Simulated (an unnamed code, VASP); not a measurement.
# Ti3S2N2: VASP beside the unnamed code

Wanted: the spread between two codes on one cell, functional and k mesh. The structure shown is the end of the unnamed-code relaxation below.

Main program and level: unnamed code; plane waves, with VASP 6.6.1 beside it; PBEsol.

## Step 1: The starting structure

The cell holds 7 atoms: 2 S, 3 Ti and 2 N. Its edges and angles: a = 3.090 Å, b = 3.090 Å, c = 22.800 Å, α = 90.0°, β = 90.0°, γ = 120.0°. It derives from Ti3N2. Kind MXene sheet; termination S; lattice typed, then relaxed in the plane. Vacuum lies along c.

## Step 2: unnamed code: relaxation, PBEsol

The unnamed code runs on its default PAW (the set named soft_2) files.

This run makes the geometry at which the two programs are then compared.

input.yaml

```yaml
crystal:
  lattice:
    - [3.05, 0.0, 0.0]
    - [-1.525, 2.6413774815, 0.0]
    - [0.0, 0.0, 22.8]
  atoms:
    - { symbol: S, position: [0.666666667, 0.333333333, 0.671052632] }
    - { symbol: Ti, position: [0.333333333, 0.666666667, 0.605263158], spin: -0.6 }
    - { symbol: "N", position: [0.0, 0.0, 0.552631579] }
    - { symbol: Ti, position: [0.666666667, 0.333333333, 0.5], spin: -0.6 }
    - { symbol: "N", position: [0.333333333, 0.666666667, 0.447368421] }
    - { symbol: Ti, position: [0.0, 0.0, 0.394736842], spin: -0.6 }
    - { symbol: S, position: [0.666666667, 0.333333333, 0.328947368] }
magnetization:
  spin_polarized: true
kpoints:
  mp_grid: { grid: [12, 12, 1] }
scf:
  occupations: { method: fermi_dirac, width: 0.05 }
  n_extra_bands: 8
hamiltonian:
  xc: pbesol
  pseudopotentials: { kind: paw }
output:
  forces: true
  write_potential: true
  volumetric_format: []
relax:
  f_tol: 0.03
  max_steps: 45
  cell: { fix: [c, alpha, beta] }
```

Started as:

```sh
> dft run input.yaml --threads 8 --pin off --max-ram 12288MiB --backend cpu --events-out ev --progress --plain --runs-dir out
```

Numbers of over 12 decimals in the logs are rounded to 6 here.

What it wrote:

```text
scf.n_extra_bands = 8 over 29 filled bands (N_el = 58.0): the run solves 37 bands
Engine: dft, aarch64-unknown-linux-gnu
Pseudopotentials: kind: paw
Pseudopotential: S, paw, valence charge 6, recommended cutoff 420 eV (normal), S.paw
Pseudopotential: Ti, paw, valence charge 12, recommended cutoff 420 eV (normal), Ti.paw
Pseudopotential: N, paw, valence charge 5, recommended cutoff 420 eV (normal), N.paw
Functional definition: PBEsol
  exchange = pbesol_x
  correlation = pbesol_c
Crystal: 7 atoms, lattice volume = 183.681 Å³
Basis set: ecut = 420 eV, 3545 PW (Γ), exchange–correlation on 48×48×320 points (8 copies of the dense FFT grid, shifted against one another)
Bands: 37, of which v1, the nominal top of the filled ones, is band 29 counted from 1 (28 counted from 0)
Symmetry: 12 space group operations
Space group: P-3m1 (ITA 164), of the structure as read, at distance tolerance 5.7e-5 Å
Magnetic group: BNS 164.85 (UNI 1315), of the structure as read, at distance tolerance 5.7e-5 Å
k-points: 19 of 144
Non-local potential: S, projectors of the file, l = 0: 2, l = 1: 2, l = 2: 2
Non-local potential: Ti, projectors of the file, l = 0: 3, l = 1: 2, l = 2: 3, l = 3: 1
Non-local potential: N, projectors of the file, l = 0: 2, l = 1: 2, l = 2: 1
PAW form: soft (Blöchl's): semilocal exchange-correlation on the pseudo side does not see the compensation charge
PAW frozen core: S, regenerated for the run's functional, and the local potential with it (the file was generated under x = pbe(κ = 0.804, μ = 0.219515), c = pbe(β = 0.066725))
PAW frozen core: Ti, regenerated for the run's functional, and the local potential with it (the file was generated under x = pbe(κ = 0.804, μ = 0.219515), c = pbe(β = 0.066725))
PAW frozen core: N, regenerated for the run's functional, and the local potential with it (the file was generated under x = pbe(κ = 0.804, μ = 0.219515), c = pbe(β = 0.066725))
PAW one-centre angular grid: S, 110 points (default); XC on 64 Gauss nodes
PAW one-centre angular grid: Ti, 590 points (default); XC on 64 Gauss nodes
PAW one-centre angular grid: N, 110 points (default); XC on 64 Gauss nodes
Initial density: superposition of atomic densities (neutral atoms: chi_scale 0, normalization atom)
Starting moments: Σ|m| = 1.8 μB on 3 of 7 sites
Initial wavefunctions: pseudopotential atomic-orbital guess
Functional: x = pbesol(κ = 0.804, μ = 0.123457), c = pbesol(β = 0.046)
SCF iter   1: F=—  HF=-9966.109264 eV  |F-HF|=—  |Δ(HF+E_count)|=         —  Δρ=5.24e-2 (↑4.22e-2 ↓5.24e-2)  dr2=2.30e1  dr2_m=2.55e-1  M=-0.543 μB ∫|m|=0.747 μB  β_m=0.30  ethr=3.10e-3  ⟨swp⟩=8.8  Hψ=7312  notcnv=0
Mixer restart at iter 1: flushing history
preconditioner: auto → LDOS  [metal: Δε(μ)=0.065 eV  Ē_g=9.566 eV  σ=0.050 eV  W_gap=0.30  n_scr=16 (ndim 8)  ℏωp=16.0 eV  f_vac=0.511  D(μ)=1.61/eV (n_scr^D=8)]
spin=Collinear: LDOS preconditioning applied to the charge; magnetization (m = ρ↑ − ρ↓) channel mixes plain (no charge-response kernel on spin).
SCF iter   2: F=—  HF=-9960.613547 eV  |F-HF|=—  |Δ(HF+E_count)|=    5.50e0  Δρ=2.44e-2 (↑1.69e-2 ↓2.44e-2)  dr2=3.90e0  dr2_m=1.27e-1  M=-0.511 μB ∫|m|=0.703 μB  β_m=0.40  ethr=3.10e-3  ⟨swp⟩=4.8  Hψ=3960  notcnv=0  defer=67
SCF iter   3: F=—  HF=-9959.504868 eV  |F-HF|=—  |Δ(HF+E_count)|=    1.11e0  Δρ=8.51e-3 (↑6.94e-3 ↓8.51e-3)  dr2=1.72e-1  dr2_m=4.17e-2  M=-0.365 μB ∫|m|=0.540 μB  β_m=0.62  ethr=3.10e-3  ⟨swp⟩=3.1  Hψ=2569  notcnv=0  defer=63
SCF iter   4: F=—  HF=-9959.699437 eV  |F-HF|=—  |Δ(HF+E_count)|=         —  Δρ=5.19e-3 (↑2.99e-3 ↓5.19e-3)  dr2=4.71e-2  dr2_m=2.30e-2  M=-0.045 μB ∫|m|=0.150 μB  β_m=0.62  ethr=2.96e-4  ⟨swp⟩=2.8  Hψ=2432  notcnv=0  defer=63
SCF iter   5: F=—  HF=-9959.685305 eV  |F-HF|=—  |Δ(HF+E_count)|=   1.41e-2  Δρ=1.52e-3 (↑1.52e-3 ↓1.16e-3)  dr2=5.08e-3  dr2_m=2.79e-3  M=-0.016 μB ∫|m|=0.071 μB  β_m=0.72  ethr=8.11e-5  ⟨swp⟩=2.3  Hψ=2497  notcnv=0  defer=63
SCF iter   6: F=—  HF=-9959.686070 eV  |F-HF|=—  |Δ(HF+E_count)|=   7.65e-4  Δρ=6.13e-4 (↑5.33e-4 ↓6.13e-4)  dr2=5.13e-4  dr2_m=5.06e-4  M=-0.007 μB ∫|m|=0.037 μB  β_m=0.84  ethr=8.76e-6  ⟨swp⟩=2.8  Hψ=2229  notcnv=0  defer=63
SCF iter   7: F=—  HF=-9959.686312 eV  |F-HF|=—  |Δ(HF+E_count)|=   2.42e-4  Δρ=1.98e-4 (↑1.98e-4 ↓1.07e-4)  dr2=1.18e-4  dr2_m=3.01e-5  M=-0.001 μB ∫|m|=0.011 μB  β_m=0.82  ethr=8.85e-7  ⟨swp⟩=2.6  Hψ=2611  notcnv=0  defer=63
SCF iter   8: F=—  HF=-9959.686337 eV  |F-HF|=—  |Δ(HF+E_count)|=   2.51e-5  Δρ=7.59e-5 (↑5.35e-5 ↓7.59e-5)  dr2=3.71e-5  dr2_m=3.67e-6  M=-0.000 μB ∫|m|=0.004 μB  β_m=0.77  ethr=2.03e-7  ⟨swp⟩=2.7  Hψ=2510  notcnv=0  defer=63
SCF iter   9: F=—  HF=-9959.686338 eV  |F-HF|=—  |Δ(HF+E_count)|=   1.22e-6  Δρ=3.10e-5 (↑1.25e-5 ↓3.10e-5)  dr2=5.46e-6  dr2_m=5.52e-7  M=-0.000 μB ∫|m|=0.001 μB  β_m=0.71  ethr=6.40e-8  ⟨swp⟩=2.3  Hψ=2155  notcnv=0  defer=63
[...]
SCF iter   3: F=—  HF=-9959.834855 eV  |F-HF|=—  |Δ(HF+E_count)|=   1.30e-4  Δρ=1.03e-5 (↑1.03e-5 ↓1.03e-5)  dr2=5.10e-8  dr2_m=3.60e-12  M=0.000 μB ∫|m|=0.000 μB  β_m=0.73  ethr=6.27e-10  ⟨swp⟩=2.4  Hψ=2046  notcnv=0
SCF iter   4: F=—  HF=-9959.834903 eV  |F-HF|=—  |Δ(HF+E_count)|=   4.78e-5  Δρ=4.63e-7 (↑4.46e-7 ↓4.63e-7)  dr2=1.67e-9  dr2_m=4.09e-13  M=0.000 μB ∫|m|=0.000 μB  β_m=0.67  ethr=8.79e-11  ⟨swp⟩=3.1  Hψ=2431  notcnv=0
SCF iter   5: F=—  HF=-9959.834924 eV  |F-HF|=—  |Δ(HF+E_count)|=   2.06e-5  Δρ=1.32e-7 (↑1.24e-7 ↓1.32e-7)  dr2=3.00e-10  dr2_m=1.78e-13  M=0.000 μB ∫|m|=0.000 μB  β_m=0.74  ethr=2.88e-12  ⟨swp⟩=4.3  Hψ=3449  notcnv=0
SCF iter   6: F=-9959.834924 eV  HF=-9959.834924 eV  |F-HF|=2.18e-10  |Δ(HF+E_count)|=   8.02e-9  Δρ=4.64e-8 (↑4.64e-8 ↓4.31e-8)  dr2=1.73e-11  dr2_m=4.13e-14  M=0.000 μB ∫|m|=0.000 μB  ethr=1.00e-12  ⟨swp⟩=8.1  Hψ=8601  notcnv=0
the starting moments were not kept: the SCF closed with an absolute magnetisation of 5.1e-7 μB, where they sum to 1.8 μB in size (3 sites). That is at most 0.1 of that sum. Measured as dr2_m measures the in/out step, that magnetisation stands 2.1e-14 eV from none, at or under the dr2_threshold of 7.0e-11 eV: it is no larger than a step whose dr2_m would equal this threshold.
SCF 6 converged in 6 iterations: F = -9959.834924 eV  dr2 = 1.73e-11
relax step   6: F+E_penalty+E_count = -9959.83492365 eV  Δ(F+E_penalty+E_count) = -3.693e-3 eV  max|allowed force component| = 1.081e-2 eV/Å  Δτ_max = 0.0000 Å  P = -0.001 GPa  Ω = 188.501 Å³  fix = [c, alpha, beta]  reactions: c -0.019 GPa  stress off target by 7.94e-3 GPa on what of the cell is left free  SCF on the basis re-selected at this cell (its energy is not comparable with the rows above)  (6 SCF iters)
basis re-selected at this cell: Δ(F+E_penalty+E_count) = -3.693e-3 eV, ΔP = +0.029 GPa vs the last step (what re-selecting the basis moved, of the pressure what is left beyond the Pulay correction that the steps carried, after the strain that the cell walked since its last selection, with what the two solves' SCF thresholds leave and, on support functions, any second-order correction that the steps lacked; it is no m [...]
WARN: The input density's exchange-correlation potential varies sharply where the density is thin. Do not read a vacuum level from v_tot or v_xc, or from such a field of the output density. On a cell that repeats whose density bears no net charge and no dipole along the vacuum's axis use v_es (v_loc + v_h of the components); under efield.dipole_correction with no amplitude use v_es + v_field, which holds any external [...]
SCF converged after 6 iterations
Magnetization: 0.0000 μB (29.0000 up, 29.0000 down)
Absolute magnetization: 0.0000 μB (∫|ρ↑−ρ↓|, with the PAW one-centre terms)
Spin contamination: 0.0000 ħ² per cell (⟨S²⟩ above its minimum at these occupations)
Per-site moments (μB) at R_I (Å): [(-3.862998012958744e-8, 0.980935), (6.35486902929407e-8, 0.868872), (-5.190128078058401e-8, 0.868872), (5.898341746849583e-8, 0.887437), (-5.1901280745708655e-8, 0.868872), (6.354869033391104e-8, 0.868872), (-3.862997997049091e-8, 0.980935)]
Free energy (F): -9959.834924 eV
Harris-Foulkes:  -9959.834924 eV  (|F-HF|=2.18e-10)
Internal energy: -9959.813635 eV  (E = F + TS)
E sigma→0 (E₀):  -9959.824279 eV
Entropy (-TS):   -0.021289 eV (-3.041 meV/atom)
Fermi energy:    2.955070 eV
--- Per-component energies (eV) ---
  E_band       = -987.101362
  E_kinetic    = 1300.381950
  E_local      = -58979.733760  (includes V_loc(G=0)·N_el)
  E_nonlocal   = 170.617326
  E_hartree    = 28888.889348
  E_xc         = -608.044792
  E_vxc        = -700.182069  (∫ρ·V_xc dr)
  E_paw        = -4478.321067  (= ΣΔE_a)
  E_vpaw       = -555.964254  (= ΣTr[D̂ρ^β])
  E_aug_tail   = 0.000477  (compensation charges beyond the density's cutoff)
  E_ewald      = 23745.798634
  E_core_change = 0.598249  (= ΣΔE_core)
  E_smearing   = -0.021289  (= −TS)
  E_closure    = 0.000000  (closes the sum)
  Σ components = -9959.834924   (vs F -9959.834924, Δ=0.00e0)
--- Forces (eV/Å), atoms counted from 1 ---
  atom   1  S      0.00000000     0.00000000     0.00528287
  atom   2  Ti    -0.00000000    -0.00000000    -0.00803402
  atom   3  N      0.00000000    -0.00000000    -0.01081491
  atom   4  Ti     0.00000000    -0.00000000     0.00000000
  atom   5  N      0.00000000     0.00000000     0.01081491
  atom   6  Ti     0.00000000     0.00000000     0.00803402
  atom   7  S     -0.00000000    -0.00000000    -0.00528287
  max |Σ_I F_I| component: 2.78e-17 eV/Å
--- Stress (GPa, compression-positive) ---
        0.007938       0.000000       0.000000
        0.000000       0.007938      -0.000000
        0.000000      -0.000000      -0.018940
  P = ⅓ Tr σ = -0.0010 GPa (-0.010 kbar)
--- Band table (eV; the first three rows and the last of 38) ---
  k-point 0 ↑: bands = [... 25 lower, 2.1510, 2.7021, 2.7021, 3.0462, 3.0932, 3.0932, 3.6798, 3.6798, ... 4 higher]
  k-point 1 ↑: bands = [... 25 lower, 2.1347, 2.1371, 2.3250, 2.7776, 3.2898, 3.3981, 3.6817, 3.9054, ... 4 higher]
  k-point 2 ↑: bands = [... 25 lower, 1.5111, 1.9060, 2.0877, 2.2422, 3.3618, 3.5464, 3.7446, 4.5309, ... 4 higher]
  k-point 18 ↓: bands = [... 25 lower, -0.7740, 0.1524, 0.1790, 3.6635, 3.7096, 3.7096, 4.6273, 4.7795, ... 4 higher]
--- Relaxed structure (5 steps of the walk, 5 accepted, 1 SCFs on fresh bases) ---
  F+E_penalty+E_count = -9959.83492365 eV   max|allowed force component| = 1.081e-2 eV/Å   (the final SCF, on the basis selected at the relaxed cell)
  cell:  # Å, volume = 188.5010 Å³
    - [3.089755, 0, 0]
    - [-1.544878, 2.675807, 0]
    - [0, 0, 22.8]
  atoms:
    - { symbol: S, position: [0.666667, 0.333333, 0.670840] }
    - { symbol: Ti, position: [0.333333, 0.666667, 0.601870] }
    - { symbol: N, position: [1.2146336069562441e-17, -2.907726968487035e-17, 0.552744] }
    - { symbol: Ti, position: [0.666667, 0.333333, 0.500000] }
    - { symbol: N, position: [0.333333, 0.666667, 0.447256] }
    - { symbol: Ti, position: [1.3961655387797535e-17, -2.9077269684870345e-17, 0.398130] }
    - { symbol: S, position: [0.666667, 0.333333, 0.329160] }
```

Wall time 37 s (8 threads of Arm Neoverse N1, shared host); peak memory 0.92 GiB.

In the SCF lines HF is the Harris–Foulkes energy and dr2 the Hartree energy of the density residual, in eV; the loop may stop once dr2 is under the threshold and the program's other checks hold. Hψ counts applications of the Hamiltonian.

[end of part 1 of 2]

[Lines on the potential files, build, host, timing and source positions are cut from VASP's logs without a mark.]

[Logs are printed without paths, hosts, clocks, repeated set-up lines and the standing remarks that a program may print on its own settings, such as how far it seeks lower states.]

[Hosts, paths, dates, database ids (printed as entryN), source tags and the programs' standing remarks are cut or masked in the printed files.]

[VASP runs that did not converge can be left out without a line of their own.]
